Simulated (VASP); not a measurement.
Calculation: PBE GGA, VASP's PBE PAW potentials (set 64) (plane waves; VASP).

A VASP calculation is set up with these files.

KPOINTS:
```
Automatic mesh
0
Gamma
14 14 14
0 0 0
```

INCAR:
```
! general
SYSTEM =Nb
PREC   =Accurate
ENCUT  =480   ! plane-wave cut-off (eV)
LREAL  =.FALSE.   ! projection in real space or not
LASPH  =.TRUE.   ! aspherical one-centre terms

! electronic loop
EDIFF  =1E-7   ! SCF stop (eV)
NELM   =100   ! most electronic steps
ALGO   =Normal
LMAXMIX=4   ! l cut-off of mixed one-centre charges

! smearing
ISMEAR =1
SIGMA  =0.1   ! width (eV)

! functional
GGA    =PE   ! PBE

! ions
ISIF   =2

! output
LWAVE  =.FALSE.
LCHARG =.FALSE.
```

### POSCAR
```
Nb
1
   -1.6196454174     1.6196454174     1.6526994055
    1.6196454174    -1.6196454174     1.6526994055
    1.6857533936     1.6857533936    -1.6526994055
Nb
1
Direct
  0.0000000000   0.0000000000   0.0000000000
```

POTCAR, in this order: Nb_sv (PBE.64 set). Program: vasp_std.

Output

OSZICAR:
```
       N       E                     dE             d eps       ncg     rms          rms(c)
DAV:   1     0.109851191707E+03    0.10985E+03   -0.72348E+03  8592   0.123E+03
DAV:   2    -0.563273059361E+01   -0.11548E+03   -0.11279E+03  9230   0.429E+02
DAV:   3    -0.103854056039E+02   -0.47527E+01   -0.45262E+01 12710   0.730E+01
DAV:   4    -0.106236064376E+02   -0.23820E+00   -0.23610E+00 12024   0.150E+01
DAV:   5    -0.106343844126E+02   -0.10778E-01   -0.10770E-01 12972   0.248E+00    0.717E+00
DAV:   6    -0.102496294934E+02    0.38475E+00   -0.76595E-01 13252   0.116E+01    0.251E+00
DAV:   7    -0.102061139655E+02    0.43516E-01   -0.22946E-01 13372   0.626E+00    0.941E-01
DAV:   8    -0.102112024543E+02   -0.50885E-02   -0.12393E-02  9926   0.170E+00    0.508E-02
DAV:   9    -0.102112459341E+02   -0.43480E-04   -0.10846E-03 14984   0.346E-01    0.455E-02
DAV:  10    -0.102112646605E+02   -0.18726E-04   -0.31966E-05 10442   0.896E-02    0.154E-02
DAV:  11    -0.102112565193E+02    0.81412E-05   -0.51685E-06  9958   0.422E-02    0.541E-03
DAV:  12    -0.102112559900E+02    0.52928E-06   -0.64247E-07  9860   0.150E-02    0.144E-03
DAV:  13    -0.102112558178E+02    0.17226E-06   -0.25756E-08  5044   0.224E-03    0.461E-04
DAV:  14    -0.102112557927E+02    0.25115E-07   -0.88152E-09  4870   0.149E-03
   1 F= -.10211256E+02 E0= -.10211237E+02  d E =-.550122E-04
```

File OUTCAR:
```
------------------------ aborting loop because EDIFF is reached ----------------------------------------
  FORCE on cell =-STRESS in cart. coord.  units (eV):
  Direction    XX          YY          ZZ          XY          YZ          ZX
  --------------------------------------------------------------------------------------
  Total        0.0342330      0.0342330      0.1205640     -0.0144850      0.0000000      0.0000000
  in kB        3.0386985      3.0386985     10.7018915     -1.2857603      0.0000000      0.0000000
  external PRESSURE =       5.5930962 kB  Pullay stress =       0.0000000 kB
  volume of cell :       18.05
      direct lattice vectors                 reciprocal lattice vectors
    -1.619645417  1.619645417  1.652699405    -0.006053128  0.302656417  0.302535354
     1.619645417 -1.619645417  1.652699405     0.302656417 -0.006053128  0.302535354
     1.685753394  1.685753394 -1.652699405     0.296603288  0.296603288  0.000000000
 POSITION                                       TOTAL-FORCE (eV/Angst)
 -----------------------------------------------------------------------------------
      0.00000      0.00000      0.00000        -0.000000      0.000000      0.000000
 -----------------------------------------------------------------------------------
    total drift:                                0.000000     -0.000000      0.000000
  FREE ENERGIE OF THE ION-ELECTRON SYSTEM (eV)
  ---------------------------------------------------
  free  energy   TOTEN  =       -10.2112557927 eV

  energy  without entropy=      -10.2112007805  energy(sigma->0) =      -10.21123746
```
(Selected blocks of OUTCAR.)

The compound is Nb in the bcc structure. This cell was strained or had an atom moved on purpose.
